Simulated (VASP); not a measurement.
# YAu: single point with PBEsol

YAu:

```xyz
2
Lattice="3.5700 0.0000 0.0000 0.0000 3.5700 0.0000 0.0000 0.0000 3.5700" Properties=species:S:1:pos:R:3 pbc="T T T"
Y     0.0000    0.0000    0.0000
Au    1.7850    1.7850    1.7850
```

This cell differs from its parent crystal: volume scaled by 1.020.

```
Program                : VASP 6.6.1
Task                   : single point
Functional             : PBEsol
Potentials or basis    : VASP PAW PBE potentials, release 64 (Y_sv, Au)
Cutoff                 : 520 eV
k mesh                 : 8 × 8 × 8
Occupations            : gaussian, width 0.05 eV
Spin                   : no spin polarisation
Dipole correction      : no
Further INCAR settings : ALGO = Fast; EDIFF = 1e-06; NBANDS = 18
```

```json
{
 "Pressure": "-2.0 GPa",
 "Band gap on the k mesh": "zero (band 11 reaches 7.02 eV, above the bottom of band 12 at 4.37 eV)"
}
```

Levels at points of the mesh, in eV from the Fermi level:
```tsv
k point	band 9	band 10	band 11	band 12	band 13	band 14
(0.00, 0.00, 0.00)	-4.58	-4.58	0.74	0.74	4.31	4.31
(0.50, 0.00, 0.00)	-4.42	-3.51	-3.13	-0.16	1.22	1.22
(0.50, 0.50, 0.00)	-3.89	-2.94	0.05	0.05	1.25	3.59
(0.50, 0.50, 0.50)	-3.86	-1.91	-1.91	-1.91	-0.22	5.28
```

Run time: 23 s on 1 thread of Intel(R) Xeon(R) Platinum 8488C (Sapphire Rapids), on a shared host, peak memory 0.18 GiB.

Caveat: the PAW data sets were made with another functional, which shifts forces and pressure a little; spin-orbit coupling is left out, which moves the levels of the heavy elements.
